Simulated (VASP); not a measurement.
# NaB3 under several levels and settings, part 3 of 6

Aim: see what NaB3 gives as the level of theory, the job and the settings change. The cell is generated by rule, not measured, and may not be a known phase.

VASP 6.6.1, plane waves and PAW; the level of theory is named at each step.

Still holding for the runs below: The k-mesh is coarse for a metal.

So far, pressure (GPa): step 2 (rough relaxation of the start cell) 0.0894; step 3 (second relaxation) -0.192; step 4 (reference run) 0.0614.

### 5. A semilocal run for the hybrid's start

This step: PBE, spin-polarised from a ferromagnetic start; plane waves and PAW (Na_pv, B); invented cell (VASP 6.6.1).

A hybrid converges badly from random orbitals, so a cheap semilocal run writes a WAVECAR on the same mesh first.

The input, INCAR:

```
SYSTEM = NaB3
PREC = Accurate
ENCUT = 420
EDIFF = 1E-05
NELM = 100
ISMEAR = 0
SIGMA = 0.05
LREAL = .FALSE.
ALGO = Normal
GGA = PE
NBANDS = 16
ISPIN = 2
MAGMOM = 0.5 0 0 0
LORBIT = 11
LWAVE = .TRUE.
LCHARG = .FALSE.
KPAR = 2
```

The input, POSCAR:

```
NaB3
1.0
    3.4270343935      0.0000000000      0.0000000000
   -1.7135171967      2.9678988500      0.0000000000
    0.0000000000      0.0000000000      4.9614819805
Na B
1 3
Direct
    0.0000000000      0.0000000000      0.5000000000
    0.8330165201      0.1669834799      0.0000000000
    0.8330165201      0.6660330403      0.0000000000
    0.3339669597      0.1669834799      0.0000000000
```

The input, KPOINTS:

```
Automatic mesh
0
Gamma
5 5 3
0 0 0
```

The projector-augmented-wave data sets are Na_pv and B (PBE family, release 64).

The run is started by

```
$ mpirun -np 2 vasp_std
```

Numbers of over 12 decimals in the logs are rounded to 6 here.

Output:

```text
[... set-up lines as in an earlier step ...]
 entering main loop
       N       E                     dE             d eps       ncg     rms          rms(c)
DAV:   1     0.624551917438E+02    0.62455E+02   -0.66184E+03   648   0.820E+02
DAV:   2    -0.184843313148E+02   -0.80940E+02   -0.73652E+02   736   0.235E+02
DAV:   3    -0.223602799019E+02   -0.38759E+01   -0.38075E+01   832   0.488E+01
DAV:   4    -0.224023587396E+02   -0.42079E-01   -0.42066E-01   760   0.541E+00
DAV:   5    -0.224030840343E+02   -0.72529E-03   -0.72527E-03   880   0.695E-01    0.723E+00
DAV:   6    -0.200541237830E+02    0.23490E+01   -0.12781E+00   776   0.867E+00    0.311E+00
DAV:   7    -0.195068134778E+02    0.54731E+00   -0.69887E-01   776   0.617E+00    0.186E+00
DAV:   8    -0.194966497100E+02    0.10164E-01   -0.10970E-01   824   0.266E+00    0.592E-01
DAV:   9    -0.194959674224E+02    0.68229E-03   -0.12087E-02   704   0.803E-01    0.241E-01
DAV:  10    -0.194967745946E+02   -0.80717E-03   -0.29684E-03   760   0.439E-01    0.919E-02
DAV:  11    -0.194972140274E+02   -0.43943E-03   -0.45259E-04   696   0.192E-01    0.448E-02
DAV:  12    -0.194972864811E+02   -0.72454E-04   -0.11424E-04   712   0.937E-02    0.181E-02
DAV:  13    -0.194973104262E+02   -0.23945E-04   -0.31245E-05   696   0.495E-02    0.444E-03
DAV:  14    -0.194973135806E+02   -0.31543E-05   -0.34364E-06   592   0.189E-02
   1 F= -.19497314E+02 E0= -.19496549E+02  d E =-.152915E-02  mag=     0.0001
 writing wavefunctions
```

It took 13 s on 2 MPI ranks of AMD EPYC 7R43, shared host; peak memory 0.26 GiB; 24 s of CPU time.

From OUTCAR (step 5):

```text
   k-points           NKPTS =     10   k-points in BZ     NKDIM =     10   number of bands    NBANDS=     16

   NELECT =      16.0000    total number of electrons

 E-fermi :   3.1487

 spin component 1
 k-point     1 :       0.0000    0.0000    0.0000
  band No.  band energies     occupation
    ...
      5      -3.1963      1.00000
      6      -1.6881      1.00000
      7       2.3193      1.00000
      8       2.3193      1.00000
      9       2.8203      1.00000
     10       7.4930      0.00000
     11       7.4930      0.00000
     12      10.3063      0.00000
     13      10.3063      0.00000
     14      12.7201      0.00000
    ...

 k-point     2 :       0.2000    0.0000    0.0000
  band No.  band energies     occupation
    ...
      4      -8.9899      1.00000
      5      -3.7949      1.00000
      6      -1.1027      1.00000
      7       0.7735      1.00000
      8       2.0352      1.00000
      9       3.5070      0.00000
     10       7.6696      0.00000
     11       8.4266      0.00000
     12       8.9461      0.00000
     13       9.7566      0.00000
    ...

  Total       -0.2689563     -0.2689563      0.0433622     -0.0000000     -0.0000000      0.0000000
  in kB       -8.5391232     -8.5391232      1.3767100     -0.0000000     -0.0000000      0.0000000
  external PRESSURE =      -5.2338455 kB  Pullay stress =       0.0000000 kB

 POSITION                                       TOTAL-FORCE (eV/Angst)
 -----------------------------------------------------------------------------------
      0.00000      0.00000      2.48074         0.000000     -0.000000      0.000000
      2.56865      0.49559      0.00000         0.014067     -0.008121     -0.000000
      1.71352      1.97672      0.00000         0.000000      0.016243      0.000000
      0.85839      0.49559      0.00000        -0.014067     -0.008121     -0.000000
 -----------------------------------------------------------------------------------
    total drift:                               -0.000000      0.000000      0.000000

  FREE ENERGIE OF THE ION-ELECTRON SYSTEM (eV)
  ---------------------------------------------------
  free  energy   TOTEN  =       -19.4973135806 eV

  energy  without entropy=      -19.4957844343  energy(sigma->0) =      -19.49654901

 magnetization (x)
# of ion       s       p       d       tot
------------------------------------------
    1        0.000   0.000   0.000   0.000
    2       -0.000   0.000   0.000  -0.000
    3       -0.000   0.000   0.000  -0.000
    4       -0.000   0.000   0.000  -0.000
--------------------------------------------------
tot         -0.000   0.000   0.000   0.000

[... 6 parts as in an earlier step ...]

[... 15 further parts left out ...]
```

Numbers from this step:

* SCF cycles: 14
* bands: 16
* irreducible k-points: 10
* free energy (TOTEN): -19.50 eV
* energy at zero smearing: -19.50 eV
* Fermi energy: 3.149 eV
* pressure: -0.5234 GPa

The spin moment in the PAW sphere vanishes on all atoms.

### 6. Band structure (r2SCAN0)

This step: r2SCAN0, spin-polarised from a ferromagnetic start; plane waves and PAW (Na_pv, B); invented cell (VASP 6.6.1).

Levels along the symmetry lines show where the bands peak and cross; KPOINTS_OPT computes them in the converged potential. r2SCAN0 replaces a quarter of the r2SCAN exchange by unscreened exact exchange.

The input, INCAR:

```
SYSTEM = NaB3
PREC = Accurate
ENCUT = 420
EDIFF = 1E-06
NELM = 100
ISMEAR = 0
SIGMA = 0.05
LREAL = .FALSE.
ALGO = Normal
LHFCALC = .TRUE.
AEXX = 0.25
METAGGA = R2SCAN
LASPH = .TRUE.
NBANDS = 16
ISPIN = 2
MAGMOM = 0.5 0 0 0
PRECFOCK = Fast
HFRCUT = -1
LORBIT = 11
LWAVE = .FALSE.
LCHARG = .FALSE.
KPAR = 2
```

POSCAR is that of step 5.

KPOINTS is that of step 5.

The input, KPOINTS_OPT:

```
Line mode
6
Line-mode
Reciprocal
  0.00000000   0.00000000   0.00000000 GAMMA
  0.50000000   0.00000000   0.00000000 M

  0.50000000   0.00000000   0.00000000 M
  0.33333333   0.33333333   0.00000000 K

  0.33333333   0.33333333   0.00000000 K
  0.00000000   0.00000000   0.00000000 GAMMA

  0.00000000   0.00000000   0.00000000 GAMMA
  0.00000000   0.00000000   0.50000000 A

  0.00000000   0.00000000   0.50000000 A
  0.50000000   0.00000000   0.50000000 L

  0.50000000   0.00000000   0.50000000 L
  0.33333333   0.33333333   0.50000000 H

  0.33333333   0.33333333   0.50000000 H
  0.00000000   0.00000000   0.50000000 A

  0.50000000   0.00000000   0.50000000 L
  0.50000000   0.00000000   0.00000000 M

  0.33333333   0.33333333   0.00000000 K
  0.33333333   0.33333333   0.50000000 H
```

The WAVECAR or CHGCAR of an earlier step is read.

The run is started by

```
$ mpirun -np 2 vasp_std
```

Output:

```text
[banner, memory and clock lines left out]
running    2 mpi-ranks, on    1 nodes
 distrk:  each k-point on    1 cores,    2 groups
 distr:  one band on    1 cores,    1 groups

 POSCAR found type information on POSCAR NaB
 POSCAR found :  2 types and       4 ions
|                                                                             |
|               ----> ADVICE to this user running VASP <----                  |
|                                                                             |
|     You enforced a specific xc type in the INCAR file but a different       |
|     [... a line on the potential file left out ...]
|     I HOPE YOU KNOW WHAT YOU ARE DOING!                                     |
|                                                                             |

 LDA part: xc-table for (None), standard interpolation
 found WAVECAR, reading the header
 POSCAR, INCAR and KPOINTS ok, starting setup
 FFT: planning ... GRIDC
 FFT: planning ... GRID_SOFT
 FFT: planning ... GRID
 HFRCUT set to (new)   9.667567
 reading WAVECAR
 the WAVECAR file was read successfully
 initial charge from wavefunction
 entering main loop
       N       E                     dE             d eps       ncg     rms          rms(c)
DAV:   1    -0.256962355598E+02   -0.25696E+02   -0.80721E-01   656   0.844E+00    0.774E-01
DAV:   2    -0.257035590463E+02   -0.73235E-02   -0.24878E-02   800   0.175E+00    0.481E-01
DAV:   3    -0.257045444991E+02   -0.98545E-03   -0.22929E-03   848   0.667E-01    0.273E-01
DAV:   4    -0.257040689908E+02    0.47551E-03   -0.51224E-04   784   0.277E-01    0.155E-01
DAV:   5    -0.257038716523E+02    0.19734E-03   -0.93703E-05   800   0.105E-01    0.901E-02
DAV:   6    -0.257037707294E+02    0.10092E-03   -0.21463E-05   720   0.441E-02    0.529E-02
DAV:   7    -0.257037171099E+02    0.53619E-04   -0.73858E-06   752   0.238E-02    0.312E-02
DAV:   8    -0.257036880088E+02    0.29101E-04   -0.30349E-06   792   0.146E-02    0.185E-02
DAV:   9    -0.257036718238E+02    0.16185E-04   -0.12711E-06   752   0.936E-03    0.111E-02
DAV:  10    -0.257036626564E+02    0.91674E-05   -0.48678E-07   576   0.606E-03    0.669E-03
DAV:  11    -0.257036575334E+02    0.51230E-05   -0.29939E-07   408   0.453E-03    0.404E-03
DAV:  12    -0.257036546185E+02    0.29149E-05   -0.10693E-07   368   0.279E-03    0.247E-03
DAV:  13    -0.257036529157E+02    0.17028E-05   -0.46036E-08   368   0.178E-03    0.153E-03
DAV:  14    -0.257036519493E+02    0.96641E-06   -0.20628E-08   368   0.128E-03
   1 F= -.25703652E+02 E0= -.25703652E+02  d E =-.218262E-22  mag=    -0.0000
 Start KPOINTS_OPT (optional k-point list driver)
k-point batch [1-10\54]
       N       E                     dE             ncg
DAV:   1    -0.874934621119E+03   -0.43136E+04      640
DAV:   2    -0.188125234265E+04   -0.10063E+04      712
DAV:   3    -0.193438941050E+04   -0.53137E+02      816
DAV:   4    -0.193530073300E+04   -0.91132E+00      840
DAV:   5    -0.193531303670E+04   -0.12304E-01      944
DAV:   6    -0.193531329908E+04   -0.26238E-03      920
DAV:   7    -0.193531330672E+04   -0.76339E-05      912
DAV:   8    -0.193531330694E+04   -0.22584E-06      712
[...]
k-point batch [51-54\54]
       N       E                     dE             ncg
DAV:   1     0.291500741397E+04   -0.27707E+04      256
DAV:   2     0.254248330750E+04   -0.37252E+03      296
DAV:   3     0.252288957224E+04   -0.19594E+02      320
DAV:   4     0.252257697220E+04   -0.31260E+00      352
DAV:   5     0.252257217889E+04   -0.47933E-02      384
DAV:   6     0.252257207416E+04   -0.10473E-03      352
DAV:   7     0.252257207108E+04   -0.30813E-05      336
DAV:   8     0.252257207099E+04   -0.92809E-07      280
```

It took 18 min on 2 MPI ranks; peak memory 0.33 GiB; 36 min of CPU time.

OUTCAR, selected parts (step 6):

```text
   k-points           NKPTS =     10   k-points in BZ     NKDIM =     75   number of bands    NBANDS=     16

   NELECT =      16.0000    total number of electrons

  exchange ACFDT corr.  =         0.00000000  see jH, gK, PRB 81, 115126

 E-fermi :   3.1487

 spin component 1
 k-point     1 :       0.0000    0.0000    0.0000
  band No.  band energies     occupation
    ...
      4     -12.2655      1.00000
      5      -4.7736      1.00000
      6      -3.1207      1.00000
      7       1.3261      1.00000
      8       1.3261      1.00000
      9       3.5551      0.00000
     10       8.4904      0.00000
     11       8.4904      0.00000
     12      12.1522      0.00000
     13      12.1522      0.00000
    ...

 k-point     2 :       0.2000    0.0000    0.0000
  band No.  band energies     occupation
    ...
      4     -11.7561      1.00000
      5      -5.5060      1.00000
      6      -2.4302      1.00000
      7      -0.4205      1.00000
      8       1.0643      1.00000
      9       4.2559      0.00000
     10       8.9258      0.00000
     11       9.5911      0.00000
     12      10.1714      0.00000
     13      11.4205      0.00000
    ...

 POSITION                                       TOTAL-FORCE (eV/Angst)
 -----------------------------------------------------------------------------------
      0.00000      0.00000      2.48074        -0.000000     -0.000000      0.000000
      2.56865      0.49559      0.00000         0.036527     -0.021089      0.000000
      1.71352      1.97672      0.00000         0.000000      0.042178     -0.000000
      0.85839      0.49559      0.00000        -0.036527     -0.021089     -0.000000
 -----------------------------------------------------------------------------------
    total drift:                               -0.000000      0.000000     -0.000000

  FREE ENERGIE OF THE ION-ELECTRON SYSTEM (eV)
  ---------------------------------------------------
  free  energy   TOTEN  =       -25.7036519493 eV

  energy  without entropy=      -25.7036519493  energy(sigma->0) =      -25.70365195

 magnetization (x)
# of ion       s       p       d       tot
------------------------------------------
    1        0.000  -0.000   0.000   0.000
    2        0.000  -0.000   0.000  -0.000
    3        0.000  -0.000   0.000  -0.000
    4        0.000  -0.000   0.000  -0.000
--------------------------------------------------
tot          0.000  -0.000   0.000  -0.000

[... 7 parts as in an earlier step ...]

[... 9 further parts left out ...]
```

The PAW data sets were made with PBE, which is usual practice but a small mismatch for other functionals.

This step gave:

- free energy (TOTEN): -25.70 eV

Both spin channels agree. Electronic bands along the path, in eV, zero at the Fermi level; # counts the bands kept:

```csv
point,#1,#2,#3,#4,#5,#6,#7,#8
Γ,-7.92,-6.27,-1.82,-1.82,0.41,5.34,5.34,9.00
0.40 of the way,-8.65,-5.58,-3.57,-2.08,1.11,5.78,6.44,7.02
M,-11.45,-5.17,-2.73,-2.40,0.14,3.97,5.17,7.27
0.40 of the way,-11.40,-6.50,-2.48,-0.45,-0.10,4.13,5.25,5.93
K,-11.70,-7.94,-1.30,-1.21,3.29,3.51,4.06,5.38
0.40 of the way,-9.85,-6.00,-4.21,-0.74,2.40,2.96,6.08,6.08
Γ,-7.92,-6.27,-1.82,-1.82,0.41,5.34,5.34,9.00
0.40 of the way,-7.91,-6.64,-1.82,-1.82,1.28,5.36,5.36,8.94
A,-7.90,-7.30,-1.81,-1.81,3.57,5.39,5.39,7.15
0.60 of the way,-9.55,-5.64,-4.50,-2.34,2.70,5.18,7.36,7.60
L,-11.40,-5.11,-3.45,-2.38,-0.89,6.55,6.86,7.75
0.40 of the way,-11.35,-6.45,-3.19,-1.04,-0.41,4.45,6.98,7.84
H,-11.67,-7.89,-2.03,-1.81,2.22,3.51,3.64,8.36
0.40 of the way,-9.81,-5.95,-5.11,-0.71,2.33,4.15,6.00,6.69
A,-7.90,-7.30,-1.81,-1.81,3.57,5.39,5.39,7.15
jump to L,-11.40,-5.11,-3.45,-2.38,-0.89,6.55,6.86,7.75
0.40 of the way,-11.42,-5.13,-3.20,-2.39,-0.58,5.75,6.27,6.99
M,-11.45,-5.17,-2.73,-2.40,0.14,3.97,5.17,7.27
jump to K,-11.70,-7.94,-1.30,-1.21,3.29,3.51,4.06,5.38
0.60 of the way,-11.68,-7.90,-1.78,-1.59,2.63,3.46,3.60,6.91
H,-11.67,-7.89,-2.03,-1.81,2.22,3.51,3.64,8.36
```

Of the projections kept (Na, B), the largest for each band there; the rest of the weight can lie on other orbitals:

| point | #1 | #2 | #3 | #4 | #5 | #6 | #7 | #8 |
| --- | --- | --- | --- | --- | --- | --- | --- | --- |
| Γ | B 1.00 | B 0.93 | B 1.00 | B 1.00 | Na 0.72 | B 0.98 | B 0.98 | B 1.00 |
| M | B 0.99 | B 1.00 | B 0.95 | B 0.99 | B 0.95 | Na 0.63 | Na 0.72 | B 1.00 |
| K | B 1.00 | B 0.99 | B 1.00 | B 0.90 | B 0.96 | B 0.98 | B 1.00 | B 0.69 |
| Γ | B 1.00 | B 0.93 | B 1.00 | B 1.00 | Na 0.72 | B 0.98 | B 0.98 | B 1.00 |
| A | B 1.00 | B 0.84 | B 1.00 | B 1.00 | B 0.61 | B 1.00 | B 1.00 | B 0.55 |
| L | B 1.00 | B 1.00 | B 0.88 | B 1.00 | B 0.81 | B 0.76 | B 0.89 | B 0.60 |

The electronic bands as a text plot (rows in eV, shown from -8.0 to 5.5 only):

```
    5.2 |*      ********  *  ******  ***        ** **  *   **
    4.7 |             **                    *             *
    4.1 |       ******               **           ***      **
    3.6 |    *       ***          ***        ***     ***     ****
    3.0 |     **        **       *              **            *
    2.4 |           *   **      *      *      **  *            **
    1.9 |    *
    1.3 |  ** **      **  *    *                **
    0.7 | *        *  **   **           **   *
    0.2 |*      ***          **                 **         **
   -0.4 |         **                        *            **
   -1.0 |           **  **                ****    *     *
   -1.5 |        *   *    *                *       **        ****
   -2.1 |*****     **      *************      **     ***        *
   -2.6 | *   *****   **   **      **   ***  *       ** *****
   -3.2 |                                 ***           ***
   -3.8 |  ** **                     **         **
   -4.3 |    *          ***            ***         **
   -4.9 |    ****                       ***       *     *****
   -5.5 |  **    *        *            *   *
   -6.0 |**             ** ****                   ***
   -6.6 |         *            *     **     *
   -7.2 |          *  **        *****        *  **   ***
   -7.7 |*          **       ******           **       *     ****
         Γ      M    K        Γ   A       L   H       A|L  M|K  H
```

There is no gap at this level.

(Continued in part 4 of 6.)

[Lines on the potential files, build, host, timing and source positions are cut from VASP's logs without a mark.]

[Logs are printed without paths, hosts, clocks, repeated set-up lines and the standing remarks that a program may print on its own settings, such as how far it seeks lower states.]

[Hosts, paths, dates, database ids (printed as entryN), source tags and the programs' standing remarks are cut or masked in the printed files.]

[A measured line is paired with the nearest computed mode of its activity, which favours agreement.]

[In band tables of VASP the shares of atoms and orbitals are scaled to a sum of 1 inside the atoms' spheres.]
